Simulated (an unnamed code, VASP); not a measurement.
**H2RhBr6 in VASP and in the unnamed code**

The input INCAR:

```
PREC     = Accurate       # precision mode
ENCUT    = 520            # plane-wave cutoff, eV
EDIFF    = 1E-7           # SCF threshold, eV
ISMEAR   = 0              # smearing method
SIGMA    = 0.2729         # smearing width, eV
LREAL    = F              # projectors in reciprocal space
LASPH    = T              # aspherical terms in the spheres
NELM     = 80             # most SCF steps
ALGO     = Normal         # electronic algorithm
ISIF     = 2              # what is computed and relaxed
LWAVE    = F              # write WAVECAR
LCHARG   = F              # write CHGCAR
GGA      = PE             # functional
NBANDS   = 40             # bands
```

The input KPOINTS:

```
regular mesh
0
Gamma
  6 6 6
```

Contents of POSCAR:

```
H2RhBr6
1.0
    0.0000000000      4.7094960000      4.7094960000
    4.7094960000      0.0000000000      4.7094960000
    4.7094960000      4.7094960000      0.0000000000
H Rh Br
2 1 6
Direct
    0.2500000000      0.2500000000      0.2500000000
    0.7500000000      0.7500000000      0.7500000000
    0.0000000000      0.0000000000      0.0000000000
    0.7560000000      0.2440000000      0.2440000000
    0.2440000000      0.7560000000      0.2440000000
    0.2440000000      0.7560000000      0.7560000000
    0.7560000000      0.2440000000      0.7560000000
    0.2440000000      0.2440000000      0.7560000000
    0.7560000000      0.7560000000      0.2440000000
```

Input for the unnamed code:

```yaml
crystal:
  lattice:
    - [0.0, 4.709496, 4.709496]
    - [4.709496, 0.0, 4.709496]
    - [4.709496, 4.709496, 0.0]
  atoms:
    - { symbol: H, position: [0.25, 0.25, 0.25] }
    - { symbol: H, position: [0.75, 0.75, 0.75] }
    - { symbol: Rh, position: [0.0, 0.0, 0.0] }
    - { symbol: Br, position: [0.756, 0.244, 0.244] }
    - { symbol: Br, position: [0.244, 0.756, 0.244] }
    - { symbol: Br, position: [0.244, 0.756, 0.756] }
    - { symbol: Br, position: [0.756, 0.244, 0.756] }
    - { symbol: Br, position: [0.244, 0.244, 0.756] }
    - { symbol: Br, position: [0.756, 0.756, 0.244] }
  symmetry: { tolerance: 0.0003 }
kpoints:
  mp_grid: { grid: [6, 6, 6], shift: [0, 0, 0] }
  band_path:
    path:
      - [0.0, 0.0, 0.0]
      - [0.5, 0.0, 0.5]
      - [0.625, 0.25, 0.625]
      - [0.375, 0.375, 0.75]
      - [0.0, 0.0, 0.0]
      - [0.5, 0.5, 0.5]
      - [0.5, 0.25, 0.75]
      - [0.5, 0.0, 0.5]
    npoints: 8
magnetization:
  spin_polarized: false
scf:
  occupations: { method: gaussian, width: 0.2729 }
  lower_state_search: "off"
  max_iter: 200
hamiltonian:
  pseudopotentials: { kind: paw }
  xc: pbe
basis:
  ecutwfc: 420
  fft_grid_basis: typed
output:
  forces: true
  stress: true
  eigenvalues: true
  bader: true
  populations: true
  elf: true
  write_potential: true
  volumetric_format: npy
  dos:
    e_range: [-12, 8]
    de: 0.05
    projected: { site_lists: { Br: [Br], H: [H], Rh: [Rh] } }
checkpoint:
  read: saved_state
```

Alike in both runs: task single point; functional PBE; k mesh 6 × 6 × 6; occupations gaussian, width 0.2729 eV; no spin polarisation.

|  | VASP | unnamed code |
| --- | --- | --- |
| version | VASP 6.6.1 | unnamed code |
| potentials or method | VASP PAW PBE potentials, release 64 (H, Rh_pv, Br) | PAW plane waves |
| plane-wave cutoff (eV) | 520 | 420 |
| valence electrons in the cell | 59 | 61 |

```csv
,VASP,unnamed code,unnamed code less VASP
pressure (GPa),10.0,10.0,+0.01
rms of the force components (eV/Å),1.117,1.116,-0.0011
```

Atom by atom the forces differ by 0.001 eV/Å (rms over components). The functional is the same, so the differences come from potentials, cutoffs and numerics. The two sets of potentials don't hold the same shells in valence.

Caveats: an odd number of electrons without spin polarisation forces a metal; a magnetic or distorted state may lie lower.
